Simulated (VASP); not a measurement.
Here is the system:

```
Lu
1.0
    1.77501    -3.07441     0.00000
    1.77501     3.07441     0.00000
    0.00000     0.00000     5.54557
Lu
2
Cartesian
  1.77501   1.02480   1.38639
  1.77501  -1.02480   4.15918
```

Calculation: revPBE GGA, VASP's PBE PAW potentials (set 64) (plane waves; VASP). Numerical set-up: 520 eV cut-off, 13×13×8 Γ-centred mesh, tetrahedra with Blöchl corrections, potentials Lu_3 (4f shell frozen in the core, so the 4f states are missing from the density of states).

Task: Tabulate the total density of states (states/eV per cell) against energy, for the occupied states only (eV; zero at the valence-band maximum or, without a gap, the Fermi level).

Result: 
```json
[
 {"E (eV)": "-10.00", "DOS (states/eV)": "0.00"},
 {"E (eV)": "-9.61", "DOS (states/eV)": "0.00"},
 {"E (eV)": "-9.32", "DOS (states/eV)": "0.00"},
 {"E (eV)": "-8.94", "DOS (states/eV)": "0.00"},
 {"E (eV)": "-8.65", "DOS (states/eV)": "0.00"},
 {"E (eV)": "-8.26", "DOS (states/eV)": "0.00"},
 {"E (eV)": "-7.97", "DOS (states/eV)": "0.00"},
 {"E (eV)": "-7.58", "DOS (states/eV)": "0.00"},
 {"E (eV)": "-7.20", "DOS (states/eV)": "0.00"},
 {"E (eV)": "-6.91", "DOS (states/eV)": "0.00"},
 {"E (eV)": "-6.52", "DOS (states/eV)": "0.00"},
 {"E (eV)": "-6.23", "DOS (states/eV)": "0.00"},
 {"E (eV)": "-5.85", "DOS (states/eV)": "0.05"},
 {"E (eV)": "-5.56", "DOS (states/eV)": "0.15"},
 {"E (eV)": "-5.17", "DOS (states/eV)": "0.22"},
 {"E (eV)": "-4.88", "DOS (states/eV)": "0.28"},
 {"E (eV)": "-4.50", "DOS (states/eV)": "0.35"},
 {"E (eV)": "-4.11", "DOS (states/eV)": "0.42"},
 {"E (eV)": "-3.82", "DOS (states/eV)": "0.48"},
 {"E (eV)": "-3.44", "DOS (states/eV)": "0.58"},
 {"E (eV)": "-3.15", "DOS (states/eV)": "0.68"},
 {"E (eV)": "-2.76", "DOS (states/eV)": "0.86"},
 {"E (eV)": "-2.47", "DOS (states/eV)": "1.18"},
 {"E (eV)": "-2.08", "DOS (states/eV)": "1.37"},
 {"E (eV)": "-1.70", "DOS (states/eV)": "1.30"},
 {"E (eV)": "-1.41", "DOS (states/eV)": "1.39"},
 {"E (eV)": "-1.02", "DOS (states/eV)": "1.47"},
 {"E (eV)": "-0.73", "DOS (states/eV)": "1.22"},
 {"E (eV)": "-0.35", "DOS (states/eV)": "3.39"},
 {"E (eV)": "-0.06", "DOS (states/eV)": "3.71"}
]
```
Within 2 eV below the Fermi level the largest weight inside VASP's projection spheres is Lu d, then Lu p.

The compound is Lu in the hcp structure. It was relaxed first.
